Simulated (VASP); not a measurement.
Consider the following.

```xyz
3
Lattice="1.5623 -2.7060 0.0000 1.5623 2.7060 0.0000 0.0000 0.0000 3.4544" Properties=species:S:1:pos:R:3 pbc="T T T"
Hf     0.0000     0.0000     0.0000
B      1.5623     0.9020     1.7272
B      1.5623    -0.9020     1.7272
```

These are PBEsol GGA, VASP's PBE PAW potentials (set 64) (plane waves; VASP) values and carry that method's errors. Run with 600 eV cut-off, 18×18×14 Γ-centred mesh, first-order Methfessel-Paxton smearing of 0.10 eV, potentials Hf_pv B.

Each row applies one change to this cell, which was relaxed at other settings and keeps the small stress of the first row; at a fixed cut-off the stress holds a Pulay part, so it need not integrate to ΔE exactly. Stress is in GPa, positive when the cell is compressed.

```tsv
change	ΔE (meV/atom)	σxx	σyy	σzz	largest shear component, with its sign (GPa)	largest force (eV/Å)
none	0.0	0.26	0.26	-0.86	0.00	0.000
isotropic strain of +0.5 %	1.8	-3.74	-3.74	-4.43	0.00	0.000
isotropic strain of -0.5 %	1.8	4.52	4.52	2.95	0.00	0.000
isotropic strain of +1.0 %	7.1	-7.51	-7.51	-7.76	0.00	0.000
isotropic strain of -1.0 %	7.4	9.05	9.05	7.04	0.00	0.000
isotropic strain of +1.5 %	15.8	-11.04	-11.04	-10.87	0.00	0.000
isotropic strain of -1.5 %	17.0	13.86	13.86	11.40	0.00	0.000
isotropic strain of +2.0 %	27.6	-14.36	-14.36	-13.77	0.00	0.000
isotropic strain of -2.0 %	30.7	18.97	18.97	16.06	0.00	0.000
isotropic strain of +2.5 %	42.5	-17.47	-17.47	-16.47	0.00	0.000
isotropic strain of -2.5 %	48.7	24.39	24.39	21.03	0.00	0.000
isotropic strain of +3.0 %	60.2	-20.38	-20.38	-18.98	0.00	0.000
isotropic strain of -3.0 %	71.2	30.14	30.14	26.33	0.00	0.000
```

Failed runs are left out, and for metals the shear rows, which the mesh's noise covers.

The compound is HfB2 in the AlB2 type structure.
